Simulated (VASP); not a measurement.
Output of a VASP run:

### OSZICAR
```
       N       E                     dE             d eps       ncg     rms          rms(c)
DAV:   1     0.130525791559E+03    0.13053E+03   -0.98847E+03   320   0.105E+03
DAV:   2    -0.984258003335E+00   -0.13151E+03   -0.13021E+03   368   0.299E+02
DAV:   3    -0.106706607910E+02   -0.96864E+01   -0.96678E+01   624   0.644E+01
DAV:   4    -0.108547926581E+02   -0.18413E+00   -0.18409E+00   440   0.832E+00
DAV:   5    -0.108626617056E+02   -0.78690E-02   -0.78690E-02   552   0.110E+00    0.527E+00
DAV:   6    -0.947981339131E+01    0.13828E+01   -0.41936E+00   376   0.867E+00    0.465E+00
DAV:   7    -0.940015016516E+01    0.79663E-01   -0.11317E+00   408   0.387E+00    0.369E+00
DAV:   8    -0.941737582996E+01   -0.17226E-01   -0.23409E-01   344   0.209E+00    0.542E-01
DAV:   9    -0.941196778739E+01    0.54080E-02   -0.68725E-02   408   0.919E-01    0.518E-01
DAV:  10    -0.941721500667E+01   -0.52472E-02   -0.80132E-03   336   0.408E-01    0.934E-02
DAV:  11    -0.941740876321E+01   -0.19376E-03   -0.26549E-03   448   0.181E-01    0.338E-02
DAV:  12    -0.941765520487E+01   -0.24644E-03   -0.87116E-04   352   0.110E-01    0.469E-02
DAV:  13    -0.941764983791E+01    0.53670E-05   -0.53095E-05   440   0.277E-02    0.259E-02
DAV:  14    -0.941764627186E+01    0.35661E-05   -0.33071E-05   320   0.183E-02    0.339E-03
DAV:  15    -0.941764611547E+01    0.15639E-06   -0.77462E-07   320   0.550E-03
   1 F= -.94176461E+01 E0= -.94176461E+01  d E =-.941765E+01
       N       E                     dE             d eps       ncg     rms          rms(c)
DAV:   1    -0.944402048867E+01   -0.26374E-01   -0.62184E-01   400   0.760E+00    0.114E+00
DAV:   2    -0.942548962058E+01    0.18531E-01   -0.61624E-02   472   0.210E+00    0.442E-01
DAV:   3    -0.941994698333E+01    0.55426E-02   -0.15549E-02   584   0.997E-01    0.361E-01
DAV:   4    -0.942004919951E+01   -0.10222E-03   -0.83077E-04   600   0.125E-01    0.175E-01
DAV:   5    -0.942009554139E+01   -0.46342E-04   -0.10163E-03   592   0.169E-01    0.340E-02
DAV:   6    -0.942008958597E+01    0.59554E-05   -0.16550E-05   456   0.295E-02    0.248E-02
DAV:   7    -0.942008357252E+01    0.60135E-05   -0.96979E-06   440   0.219E-02    0.846E-03
DAV:   8    -0.942008508288E+01   -0.15104E-05   -0.87827E-07   304   0.930E-03    0.829E-04
DAV:   9    -0.942008559524E+01   -0.51237E-06   -0.38817E-07   272   0.426E-03
   2 F= -.94200856E+01 E0= -.94200856E+01  d E =-.243948E-02
       N       E                     dE             d eps       ncg     rms          rms(c)
DAV:   1    -0.943197314436E+01   -0.11888E-01   -0.29668E-01   384   0.524E+00    0.777E-01
DAV:   2    -0.942312791461E+01    0.88452E-02   -0.29377E-02   472   0.145E+00    0.304E-01
DAV:   3    -0.942050147904E+01    0.26264E-02   -0.74862E-03   576   0.691E-01    0.246E-01
DAV:   4    -0.942054779290E+01   -0.46314E-04   -0.39252E-04   584   0.856E-02    0.119E-01
DAV:   5    -0.942056452893E+01   -0.16736E-04   -0.46679E-04   592   0.114E-01    0.231E-02
DAV:   6    -0.942056177293E+01    0.27560E-05   -0.74106E-06   392   0.201E-02    0.170E-02
DAV:   7    -0.942055766305E+01    0.41099E-05   -0.43867E-06   384   0.148E-02    0.566E-03
DAV:   8    -0.942055869892E+01   -0.10359E-05   -0.47930E-07   248   0.668E-03    0.472E-04
DAV:   9    -0.942055906648E+01   -0.36755E-06   -0.23196E-07   272   0.325E-03
   3 F= -.94205591E+01 E0= -.94205591E+01  d E =-.291295E-02
```

OUTCAR:
```
------------------------ aborting loop because EDIFF is reached ----------------------------------------
  FORCE on cell =-STRESS in cart. coord.  units (eV):
  Direction    XX          YY          ZZ          XY          YZ          ZX
  --------------------------------------------------------------------------------------
  Total       -0.0015325     -0.0015325     -0.0015325     -0.0000000     -0.0000000      0.0000000
  in kB       -0.0235778     -0.0235778     -0.0235778     -0.0000000     -0.0000000      0.0000000
  external PRESSURE =      -0.0235778 kB  Pullay stress =       0.0000000 kB
  volume of cell :      104.14
      direct lattice vectors                 reciprocal lattice vectors
     0.000000000  3.734167920  3.734167920    -0.133898638  0.133898638  0.133898638
     3.734167920  0.000000000  3.734167920     0.133898638 -0.133898638  0.133898638
     3.734167920  3.734167920  0.000000000     0.133898638  0.133898638 -0.133898638
  FREE ENERGIE OF THE ION-ELECTRON SYSTEM (eV)
  ---------------------------------------------------
  free  energy   TOTEN  =        -9.4205590665 eV

  energy  without entropy=       -9.4205590665  energy(sigma->0) =       -9.42055907

 reached required accuracy - stopping structural energy minimisation
```
(Selected blocks of OUTCAR.)

### POSCAR
```
K2S
1
    0.0000000000     3.7069400000     3.7069400000
    3.7069400000     0.0000000000     3.7069400000
    3.7069400000     3.7069400000     0.0000000000
K S
2 1
Direct
  0.7500000000   0.7500000000   0.7500000000
  0.2500000000   0.2500000000   0.2500000000
  0.0000000000   0.0000000000   0.0000000000
```

Task: Write an INCAR and KPOINTS that could have produced this output.

Result: Several could match; the one computed here: the input of the run itself, PBE GGA, plane waves, VASP's PBE PAW potentials (set 64).

**INCAR**
```
# general
SYSTEM = K2S
PREC   = Accurate
ENCUT  = 400
LREAL  = .FALSE.
LASPH  = .TRUE.

# electronic loop
EDIFF  = 1E-6
NELM   = 100
ALGO   = Normal

# smearing
ISMEAR = 0
SIGMA  = 0.05

# functional
GGA    = PE

# ions
IBRION = 2
NSW    = 60
ISIF   = 3
EDIFFG = -0.02

# output
LWAVE  = .FALSE.
LCHARG = .FALSE.
```

**KPOINTS**
```
K-points
0
G
  5 5 5
```

POTCAR, in this order: K_sv S (PBE.64 set). Program: vasp_std.

Energy and stress use the plane-wave basis of the starting cell.

The structure comes from a computed database's K2S entry (Fm-3m); how it stands against other phases isn't given here. This run relaxes it. Symmetry was kept, so distortions that lower it aren't found. The start is the result of an earlier pass.
